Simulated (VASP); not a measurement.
A convergence study with VASP on MgF₂ (rutile): one setting is varied, all else stays as given below, so the limit is that of these other settings. The cell's lengths are 1 % over those of the tabulated start and one atom is moved, so it is off equilibrium.

```yaml
crystal:
  lattice:
    - [4.66620, 0.00000, 0.00000]
    - [0.00000, 4.66620, 0.00000]
    - [0.00000, 0.00000, 3.08050]
  atoms:
    - { symbol: Mg, position: [0.00000, 0.00000, 0.00000] }
    - { symbol: Mg, position: [0.50000, 0.50000, 0.50000] }
    - { symbol: F, position: [0.30300, 0.30300, 0.00000] }
    - { symbol: F, position: [0.80300, 0.19700, 0.50000] }
    - { symbol: F, position: [0.19700, 0.80300, 0.50000] }
    - { symbol: F, position: [0.70999, 0.69700, 0.00000] }
```

These are PBE GGA, VASP's PBE PAW potentials (set 64) (plane waves; VASP) values and carry that method's errors. The tightest run used: 1000 eV cut-off, 6×6×8 Γ-centred mesh, Gaussian smearing of 0.050 eV, potentials Mg F.

Gaps are read on the run's mesh, which can miss a band edge.

The settings run are ENCUT = 250; ENCUT = 300; ENCUT = 350; ENCUT = 400; ENCUT = 450; ENCUT = 500; ENCUT = 550; ENCUT = 600; ENCUT = 650; ENCUT = 700; ENCUT = 750; ENCUT = 800; ENCUT = 850; ENCUT = 1000. From which on does the energy per atom stay within 0.01 eV/atom of the tightest run?

From ENCUT = 450 on: it is off by 0.0009 there and by no more than 0.01 in any finer run, while ENCUT = 400 is off by 0.0118.
| setting | E (eV/atom) | pressure (GPa) | largest force (eV/Å) | gap on the mesh (eV) | plane waves | difference judged (eV/atom) |
|---|---|---|---|---|---|---|
| ENCUT = 250 | -5.4709 | -165.37 | 0.456 | 7.205 | 620 | 0.2121 |
| ENCUT = 300 | -5.3667 | -75.62 | 0.569 | 7.049 | 812 | 0.1080 |
| ENCUT = 350 | -5.2945 | -29.82 | 0.565 | 6.982 | 1016 | 0.0357 |
| ENCUT = 400 | -5.2706 | -9.63 | 0.534 | 6.916 | 1242 | 0.0118 |
| ENCUT = 450 | -5.2579 | -1.83 | 0.539 | 6.896 | 1480 | 0.0009 |
| ENCUT = 500 | -5.2543 | 0.50 | 0.541 | 6.890 | 1724 | 0.0044 |
| ENCUT = 550 | -5.2545 | 0.76 | 0.541 | 6.889 | 2008 | 0.0042 |
| ENCUT = 600 | -5.2559 | 0.55 | 0.541 | 6.891 | 2268 | 0.0028 |
| ENCUT = 650 | -5.2571 | 0.43 | 0.541 | 6.892 | 2556 | 0.0017 |
| ENCUT = 700 | -5.2581 | 0.49 | 0.542 | 6.894 | 2846 | 0.0007 |
| ENCUT = 750 | -5.2584 | 0.64 | 0.543 | 6.896 | 3150 | 0.0003 |
| ENCUT = 800 | -5.2587 | 0.80 | 0.542 | 6.896 | 3472 | 0.0000 |
| ENCUT = 850 | -5.2588 | 0.92 | 0.542 | 6.896 | 3820 | 0.0000 |
| ENCUT = 1000 | -5.2588 | 0.99 | 0.542 | 6.896 | 4858 | 0.0000 |

The compound is MgF2 in the rutile structure. The cell was not relaxed at this level, atoms are displaced from their ideal sites.
